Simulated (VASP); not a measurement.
Calculation: PBE GGA, VASP's PBE PAW potentials (set 64) (plane waves; VASP).

VASP ran on this input.

POSCAR:
```
Ir
3.826060
  0.0000000000   0.5000000000   0.4967723977
  0.4872947628   0.0000000000   0.4967723977
  0.4872947628   0.5000000000   0.0000000000
Ir
1
Cart
  0.0000000000   0.0000000000   0.0000000000
```

### KPOINTS
```
Automatic mesh
0
G
15 15 15
```

**INCAR**
```
ALGO = Normal
EDIFF = 1E-6
ENCUT = 400
GGA = PE
ISIF = 2
ISMEAR = 1
LASPH = T
LCHARG = F
LMAXMIX = 6
LREAL = F
LWAVE = F
NBANDS = 12
NELM = 100
PREC = Accurate
SIGMA = 0.1
SYSTEM = Ir
```

POTCAR, in this order: Ir (PBE.64 set). Program: vasp_std.

Unless said otherwise, spin-orbit coupling is left out, though it shifts the bands of the heavy elements here.

Question: Predict the energy per atom (σ→0), pressure, band gap (on the k-mesh).

Answer: 
The energy per atom (σ→0) comes out as -846.1 kJ/mol-atom. The band gap (on the k-mesh) is none (metal, semimetal or under 0.01 eV) and the pressure is 285.2 kbar.

### OSZICAR
```
...
DAV:   5    -0.930339992637E+01   -0.11132E-03   -0.11132E-03 16372   0.245E-01    0.171E+01
DAV:   6    -0.887159367359E+01    0.43181E+00   -0.57550E-01 15204   0.843E+00    0.735E+00
DAV:   7    -0.877571225726E+01    0.95881E-01   -0.23328E-01 18100   0.486E+00    0.151E+00
DAV:   8    -0.877010825908E+01    0.56040E-02   -0.28263E-03 14812   0.592E-01    0.517E-01
DAV:   9    -0.876914628443E+01    0.96197E-03   -0.72706E-04 15812   0.335E-01    0.173E-02
DAV:  10    -0.876915211388E+01   -0.58295E-05   -0.96799E-06 17576   0.234E-02    0.716E-03
DAV:  11    -0.876915265083E+01   -0.53696E-06   -0.23210E-07 11596   0.311E-03
   1 F= -.87691527E+01 E0= -.87690503E+01  d E =-.306989E-03
```

The crystal is fcc Ir with its cell compressed and strained to face-centred orthorhombic (Fmmm). The cell was not relaxed at this level. The run is one of a series of settings (NBANDS = 12 against the base run), some of them coarse on purpose.
